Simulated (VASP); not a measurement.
Calculation: LDA (Ceperley-Alder, Perdew-Zunger), VASP's LDA PAW potentials (set 64) (plane waves; VASP).

VASP ran on this input.

KPOINTS:
```
Automatic mesh
0
Gamma
8 8 8
0 0 0
```

POSCAR:
```
TlBr
1.0
  3.4909405252   0.0000000000   0.0000000000
  0.0000000000   3.4909405252   0.0000000000
  0.0000000000   0.0000000000   3.4909405252
Tl Br
1 1
Cartesian
  0.0000000000   0.0000000000   0.0000000000
  1.7454702626   1.7454702626   1.7454702626
```

**INCAR**
```
ALGO = Normal
EDIFF = 1E-6
EDIFFG = -0.02
ENCUT = 500
IBRION = 2
ISIF = 3
ISMEAR = 0
LASPH = .TRUE.
LCHARG = .FALSE.
LMAXMIX = 4
LREAL = .FALSE.
LWAVE = .FALSE.
NELM = 100
NSW = 40
PREC = Accurate
PSTRESS = 200
SIGMA = 0.05
SYSTEM = TlBr
```

POTCAR, in this order: Tl_d Br (LDA.64 set). Program: vasp_std.

Unless said otherwise, spin-orbit coupling is left out, though it shifts the bands of the heavy elements here.

### Question
What does the run give for the energy per atom (σ→0), volume per atom, band gap (on the k-mesh)?

### Answer

```
Quantity                                                     Value
------------------------  ----------------------------------------
energy per atom (σ→0)                               -2.940 eV/atom
band gap (on the k-mesh)  none (metal, semimetal or under 0.01 eV)
volume per atom                                      21.22 Å³/atom
```

**OSZICAR**
```
...
   2 F= -.58323926E+00 E0= -.58323926E+00  d E =0.773435E-04
       N       E                     dE             d eps       ncg     rms          rms(c)
DAV:   1    -0.588240125045E+01   -0.19873E-01   -0.37774E-02  1010   0.185E+00    0.251E-01
DAV:   2    -0.588070193386E+01    0.16993E-02   -0.32385E-03   992   0.551E-01    0.974E-02
DAV:   3    -0.588043498961E+01    0.26694E-03   -0.96186E-04   998   0.293E-01    0.724E-02
DAV:   4    -0.588043022051E+01    0.47691E-05   -0.23826E-05  1004   0.425E-02    0.158E-02
DAV:   5    -0.588042957676E+01    0.64375E-06   -0.47303E-06   956   0.228E-02
   3 F= -.58342073E+00 E0= -.58342073E+00  d E =-.104125E-03
```

The compound is TlBr in the CsCl type structure. This run relaxes it under an external pressure of 20 GPa. Symmetry was kept, so distortions that lower it aren't found.
